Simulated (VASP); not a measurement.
Computed with PBEsol GGA, VASP's PBE PAW potentials (set 64) (plane waves; VASP).

The input files of a VASP run:

### INCAR
```
! general
SYSTEM   = Li2Se
PREC     = Accurate
ENCUT    = 520
LREAL    = F   ! projection in real space or not
LASPH    = T

! electronic loop
EDIFF    = 1E-8
NELM     = 100
ALGO     = Normal
LMAXMIX  = 4   ! l cut-off of mixed one-centre charges

! smearing
ISMEAR   = 0   ! Gaussian
SIGMA    = 0.01   ! width (eV)

! functional
GGA      = PS   ! PBEsol

! ions
IBRION   = 8   ! DFPT with symmetry
NSW      = 1   ! most ionic steps

! output
LWAVE    = F
LCHARG   = F

! other
LEPSILON = T
```

File POSCAR:
```
Li2Se
1.0
  0.0000000000   2.9789826001   2.9789826001
  2.9789826001   0.0000000000   2.9789826001
  2.9789826001   2.9789826001   0.0000000000
Li Se
2 1
Cart
  1.4894913001   1.4894913001   1.4894913001
  4.4684739002   4.4684739002   4.4684739002
  5.9579652002   5.9579652002   5.9579652002
```

KPOINTS:
```
K-points
0
Gamma
7 7 7
```

POTCAR, in this order: Li_sv Se (PBE.64 set). Program: vasp_std.

Output of the run:

### OSZICAR
```
...
       N       E                     dE             d eps       ncg     rms          rms(c)
RMM:   1    -0.468937934228E+00   -0.46894E+00   -0.10711E+00  1556   0.565E+00
RMM:   2    -0.559876303605E+00   -0.90938E-01   -0.13028E-01  1763   0.178E+00    0.126E+00
RMM:   3    -0.521681314835E+00    0.38195E-01   -0.94211E-02  1688   0.155E+00    0.655E-01
RMM:   4    -0.545712729490E+00   -0.24031E-01   -0.64037E-02  1678   0.135E+00    0.179E-01
RMM:   5    -0.567052007929E+00   -0.21339E-01   -0.14777E-02  1799   0.614E-01    0.330E-02
RMM:   6    -0.567395861134E+00   -0.34385E-03   -0.58576E-03  1886   0.282E-01    0.134E-02
RMM:   7    -0.568234720111E+00   -0.83886E-03   -0.36008E-03  1930   0.146E-01    0.745E-03
RMM:   8    -0.568303119305E+00   -0.68399E-04   -0.18207E-03  1931   0.819E-02    0.707E-03
RMM:   9    -0.568430414215E+00   -0.12729E-03   -0.11560E-03  1972   0.426E-02    0.256E-03
RMM:  10    -0.568441966574E+00   -0.11552E-04   -0.10813E-03  2013   0.233E-02    0.183E-03
RMM:  11    -0.568461655721E+00   -0.19689E-04   -0.66060E-04  1963   0.133E-02    0.433E-04
RMM:  12    -0.568468614962E+00   -0.69592E-05   -0.66340E-04  2031   0.723E-03    0.315E-04
RMM:  13    -0.568468148573E+00    0.46639E-06   -0.24327E-04  2000   0.419E-03    0.256E-04
RMM:  14    -0.568470397271E+00   -0.22487E-05   -0.17952E-04  1849   0.291E-03    0.440E-04
RMM:  15    -0.568465758838E+00    0.46384E-05   -0.61177E-05  1830   0.172E-03    0.124E-04
RMM:  16    -0.568465682159E+00    0.76679E-07   -0.75571E-05  1971   0.942E-04    0.749E-05
RMM:  17    -0.568465034562E+00    0.64760E-06   -0.19121E-05  1737   0.567E-04    0.488E-05
RMM:  18    -0.568464541315E+00    0.49325E-06   -0.26027E-05  1715   0.398E-04    0.238E-05
RMM:  19    -0.568464741371E+00   -0.20006E-06   -0.54128E-06  1195   0.243E-04    0.977E-06
 Linear response to external field, progress :
  Direction:   3
       N       E                     dE             d eps       ncg     rms          rms(c)
RMM:   1    -0.468976549063E+00   -0.46898E+00   -0.10715E+00  1555   0.565E+00
RMM:   2    -0.559932376089E+00   -0.90956E-01   -0.13132E-01  1763   0.178E+00    0.126E+00
RMM:   3    -0.521758952627E+00    0.38173E-01   -0.94795E-02  1691   0.155E+00    0.655E-01
RMM:   4    -0.545758419876E+00   -0.23999E-01   -0.64299E-02  1680   0.135E+00    0.179E-01
RMM:   5    -0.567077981589E+00   -0.21320E-01   -0.14884E-02  1801   0.613E-01    0.331E-02
RMM:   6    -0.567404427971E+00   -0.32645E-03   -0.59937E-03  1885   0.282E-01    0.134E-02
RMM:   7    -0.568241039441E+00   -0.83661E-03   -0.33053E-03  1932   0.145E-01    0.743E-03
RMM:   8    -0.568305177931E+00   -0.64138E-04   -0.17494E-03  1926   0.814E-02    0.709E-03
RMM:   9    -0.568428658405E+00   -0.12348E-03   -0.95073E-04  1975   0.420E-02    0.266E-03
RMM:  10    -0.568443090881E+00   -0.14432E-04   -0.61507E-04  2012   0.231E-02    0.164E-03
RMM:  11    -0.568463001728E+00   -0.19911E-04   -0.81284E-04  1943   0.128E-02    0.622E-04
RMM:  12    -0.568466475330E+00   -0.34736E-05   -0.49671E-04  2020   0.713E-03    0.206E-04
RMM:  13    -0.568467567436E+00   -0.10921E-05   -0.23815E-04  1998   0.404E-03    0.207E-04
RMM:  14    -0.568468245778E+00   -0.67834E-06   -0.11130E-04  1985   0.251E-03    0.298E-04
RMM:  15    -0.568464957311E+00    0.32885E-05   -0.57570E-05  1845   0.154E-03    0.555E-05
RMM:  16    -0.568464789449E+00    0.16786E-06   -0.33246E-05  1901   0.867E-04    0.455E-05
RMM:  17    -0.568464793144E+00   -0.36953E-08   -0.19423E-05  1576   0.530E-04    0.378E-05
RMM:  18    -0.568464680697E+00    0.11245E-06   -0.12184E-05  1702   0.424E-04    0.104E-05
RMM:  19    -0.568464752285E+00   -0.71588E-07   -0.59175E-06  1286   0.237E-04    0.634E-06
 Linear response DOF=           2
 Linear response progress:
  Degree of freedom:   1/  2
       N       E                     dE             d eps       ncg     rms          rms(c)
RMM:   1    -0.160124502359E+00   -0.16012E+00    0.35791E+00  1553   0.292E+01
RMM:   2    -0.166497120967E+00   -0.63726E-02   -0.24883E-02  2457   0.145E+00    0.814E-02
RMM:   3    -0.166357238439E+00    0.13988E-03   -0.43667E-03  3053   0.567E-01    0.410E-02
RMM:   4    -0.166269198322E+00    0.88040E-04   -0.10103E-03  3109   0.274E-01    0.588E-03
RMM:   5    -0.166332412189E+00   -0.63214E-04   -0.47017E-04  3145   0.133E-01    0.196E-03
RMM:   6    -0.166444588921E+00   -0.11218E-03   -0.28988E-04  3184   0.846E-02    0.249E-03
RMM:   7    -0.166510250413E+00   -0.65661E-04   -0.10626E-04  3211   0.349E-02    0.119E-03
RMM:   8    -0.166600885152E+00   -0.90635E-04   -0.20349E-04  3038   0.304E-02    0.442E-04
RMM:   9    -0.166611192694E+00   -0.10308E-04   -0.18659E-04  3363   0.221E-02    0.338E-04
RMM:  10    -0.166617535691E+00   -0.63430E-05   -0.18060E-04  3362   0.198E-02    0.183E-04
RMM:  11    -0.166624838635E+00   -0.73029E-05   -0.17435E-04  3279   0.189E-02    0.111E-04
RMM:  12    -0.166630302093E+00   -0.54635E-05   -0.16950E-04  3292   0.180E-02    0.614E-05
RMM:  13    -0.166627012797E+00    0.32893E-05   -0.16530E-04  3032   0.176E-02    0.726E-05
RMM:  14    -0.166626571481E+00    0.44132E-06   -0.15601E-04  3357   0.165E-02    0.113E-04
RMM:  15    -0.166627439168E+00   -0.86769E-06   -0.14661E-04  3286   0.161E-02    0.135E-04
RMM:  16    -0.166628314664E+00   -0.87550E-06   -0.14669E-04  3339   0.155E-02    0.158E-04
RMM:  17    -0.166628901250E+00   -0.58659E-06   -0.14515E-04  3369   0.150E-02    0.186E-04
RMM:  18    -0.166629508515E+00   -0.60727E-06   -0.14389E-04  3030   0.146E-02    0.207E-04
RMM:  19    -0.166630147988E+00   -0.63947E-06   -0.14220E-04  3306   0.142E-02    0.231E-04
RMM:  20    -0.166630438779E+00   -0.29079E-06   -0.13934E-04  3269   0.137E-02    0.263E-04
RMM:  21    -0.166630636618E+00   -0.19784E-06   -0.13487E-04  3209   0.132E-02    0.292E-04
RMM:  22    -0.166630006667E+00    0.62995E-06   -0.12167E-04  3057   0.127E-02    0.318E-04
RMM:  23    -0.166629975334E+00    0.31333E-07   -0.11499E-04  3072   0.122E-02    0.343E-04
RMM:  24    -0.166630093870E+00   -0.11854E-06   -0.10988E-04  3051   0.117E-02    0.364E-04
RMM:  25    -0.166629824282E+00    0.26959E-06   -0.10126E-04  2961   0.113E-02    0.380E-04
 Linear response progress:
  Degree of freedom:   2/  2
       N       E                     dE             d eps       ncg     rms          rms(c)
RMM:   1    -0.843485242076E-01   -0.84349E-01    0.71458E-02  1769   0.162E+00
RMM:   2    -0.854833276174E-01   -0.11348E-02   -0.22087E-03  1647   0.310E-01    0.712E-02
RMM:   3    -0.860461790291E-01   -0.56285E-03   -0.68513E-04  1793   0.129E-01    0.397E-02
RMM:   4    -0.866839958547E-01   -0.63782E-03   -0.21446E-04  1755   0.814E-02    0.119E-02
RMM:   5    -0.867416587107E-01   -0.57663E-04   -0.43350E-05  1867   0.331E-02    0.716E-03
RMM:   6    -0.867335785480E-01    0.80802E-05   -0.64620E-06  1778   0.130E-02    0.665E-04
RMM:   7    -0.867369479703E-01   -0.33694E-05   -0.45414E-06  1916   0.502E-03    0.250E-04
RMM:   8    -0.867362220085E-01    0.72596E-06    0.11903E-05  1919   0.237E-03    0.642E-05
RMM:   9    -0.867351985764E-01    0.10234E-05    0.12679E-06  2015   0.103E-03    0.727E-05
RMM:  10    -0.867352918993E-01   -0.93323E-07    0.15017E-06  2054   0.509E-04    0.358E-05
RMM:  11    -0.867351665197E-01    0.12538E-06    0.11339E-06  1954   0.261E-04    0.226E-05
RMM:  12    -0.867351727593E-01   -0.62397E-08   -0.12202E-07  2055   0.147E-04    0.183E-05
RMM:  13    -0.867351627611E-01    0.99983E-08    0.43404E-07  1985   0.810E-05    0.288E-06
RMM:  14    -0.867351251764E-01    0.37585E-07    0.17176E-08  1872   0.513E-05    0.326E-06
RMM:  15    -0.867351288997E-01   -0.37233E-08    0.80883E-08  1922   0.301E-05    0.222E-06
 Linear response finished
```

### OUTCAR
```
------------------------ aborting loop because EDIFF is reached ----------------------------------------

 HEAD OF MICROSCOPIC STATIC DIELECTRIC TENSOR (INDEPENDENT PARTICLE, excluding Hartree and local field effects)
 ------------------------------------------------------
           4.920738     0.000000    -0.000000
           0.000000     4.920738    -0.000000
           0.000000     0.000000     4.920738
 ------------------------------------------------------

 MACROSCOPIC STATIC DIELECTRIC TENSOR (including local field effects in DFT)
 ------------------------------------------------------
           4.437531    -0.000000    -0.000000
           0.000000     4.437531     0.000000
           0.000000     0.000000     4.437531
 ------------------------------------------------------

 PIEZOELECTRIC TENSOR (including local field effects)  for field in x, y, z        (e  Angst)
          XX          YY          ZZ          XY          YZ          ZX
  --------------------------------------------------------------------------------
  x     0.00000     0.00000     0.00000     0.00000     0.00000     0.00000
  y     0.00000     0.00000     0.00000     0.00000     0.00000     0.00000
  z     0.00000     0.00000     0.00000     0.00000     0.00000     0.00000

 PIEZOELECTRIC TENSOR (including local field effects)  for field in x, y, z        (C/m^2)
          XX          YY          ZZ          XY          YZ          ZX
  --------------------------------------------------------------------------------
  x     0.00000     0.00000     0.00000     0.00000     0.00000     0.00000
  y     0.00000     0.00000     0.00000     0.00000     0.00000     0.00000
  z     0.00000     0.00000     0.00000     0.00000     0.00000     0.00000

 BORN EFFECTIVE CHARGES (including local field effects) (in |e|, cummulative output)
 ---------------------------------------------------------------------------------
 ion    1
    1     0.94338     0.00000     0.00000
    2     0.00000     0.94338     0.00000
    3    -0.00000     0.00000     0.94338
 ion    2
    1     0.94338     0.00000     0.00000
    2     0.00000     0.94338     0.00000
    3    -0.00000     0.00000     0.94338
 ion    3
    1    -1.88676    -0.00000    -0.00000
    2     0.00000    -1.88676    -0.00000
    3     0.00000     0.00000    -1.88676

   1 f  =   10.812305 THz    67.935714 2PiTHz  360.659663 cm-1    44.716079 meV
             X         Y         Z           dx          dy          dz
      1.489491  1.489491  1.489491    -0.000000    0.000000   -0.707107
      4.468474  4.468474  4.468474     0.000000   -0.000000    0.707107
      0.000000  0.000000  0.000000    -0.000000   -0.000000    0.000000

   2 f  =   10.812305 THz    67.935714 2PiTHz  360.659663 cm-1    44.716079 meV
             X         Y         Z           dx          dy          dz
      1.489491  1.489491  1.489491     0.580664   -0.403521   -0.000000
      4.468474  4.468474  4.468474    -0.580664    0.403521    0.000000
      0.000000  0.000000  0.000000    -0.000000    0.000000    0.000000

   3 f  =   10.812305 THz    67.935714 2PiTHz  360.659663 cm-1    44.716079 meV
             X         Y         Z           dx          dy          dz
      1.489491  1.489491  1.489491    -0.403521   -0.580664   -0.000000
      4.468474  4.468474  4.468474     0.403521    0.580664    0.000000
      0.000000  0.000000  0.000000    -0.000000   -0.000000    0.000000

   4 f  =    8.520339 THz    53.534871 2PiTHz  284.207929 cm-1    35.237276 meV
             X         Y         Z           dx          dy          dz
      1.489491  1.489491  1.489491     0.000000   -0.000000   -0.651675
      4.468474  4.468474  4.468474    -0.000000   -0.000000   -0.651675
      0.000000  0.000000  0.000000     0.000000   -0.000000    0.388122

   5 f  =    8.520339 THz    53.534871 2PiTHz  284.207929 cm-1    35.237276 meV
             X         Y         Z           dx          dy          dz
      1.489491  1.489491  1.489491     0.000000   -0.651675    0.000000
      4.468474  4.468474  4.468474     0.000000   -0.651675   -0.000000
      0.000000  0.000000  0.000000     0.000000    0.388122    0.000000

   6 f  =    8.520339 THz    53.534871 2PiTHz  284.207929 cm-1    35.237276 meV
             X         Y         Z           dx          dy          dz
      1.489491  1.489491  1.489491    -0.651675   -0.000000   -0.000000
      4.468474  4.468474  4.468474    -0.651675   -0.000000    0.000000
      0.000000  0.000000  0.000000     0.388122   -0.000000    0.000000

   7 f/i=    0.001741 THz     0.010936 2PiTHz    0.058059 cm-1     0.007198 meV
             X         Y         Z           dx          dy          dz
      1.489491  1.489491  1.489491    -0.063807    0.266102    0.020928
      4.468474  4.468474  4.468474    -0.063807    0.266102    0.020928
      0.000000  0.000000  0.000000    -0.214271    0.893594    0.070280

   8 f/i=    0.001741 THz     0.010936 2PiTHz    0.058059 cm-1     0.007198 meV
             X         Y         Z           dx          dy          dz
      1.489491  1.489491  1.489491    -0.003156   -0.022269    0.273521
      4.468474  4.468474  4.468474    -0.003156   -0.022269    0.273521
      0.000000  0.000000  0.000000    -0.010600   -0.074781    0.918508

   9 f/i=    0.001741 THz     0.010936 2PiTHz    0.058059 cm-1     0.007198 meV
             X         Y         Z           dx          dy          dz
      1.489491  1.489491  1.489491     0.266905    0.063352    0.008238
      4.468474  4.468474  4.468474     0.266905    0.063352    0.008238
      0.000000  0.000000  0.000000     0.896290    0.212742    0.027664

 MACROSCOPIC STATIC DIELECTRIC TENSOR IONIC CONTRIBUTION
 ------------------------------------------------------
           3.447015    -0.000000    -0.000000
          -0.000000     3.447015     0.000000
          -0.000000    -0.000000     3.447015
 ------------------------------------------------------

 ELASTIC MODULI CONTR FROM IONIC RELAXATION (kBar)
 Direction    XX          YY          ZZ          XY          YZ          ZX
 --------------------------------------------------------------------------------
 XX          -0.0000      0.0000     -0.0000      0.0000      0.0000      0.0000
...
```
(Selected blocks of OUTCAR.)

The compound is Li2Se in the antifluorite structure. It was relaxed first.
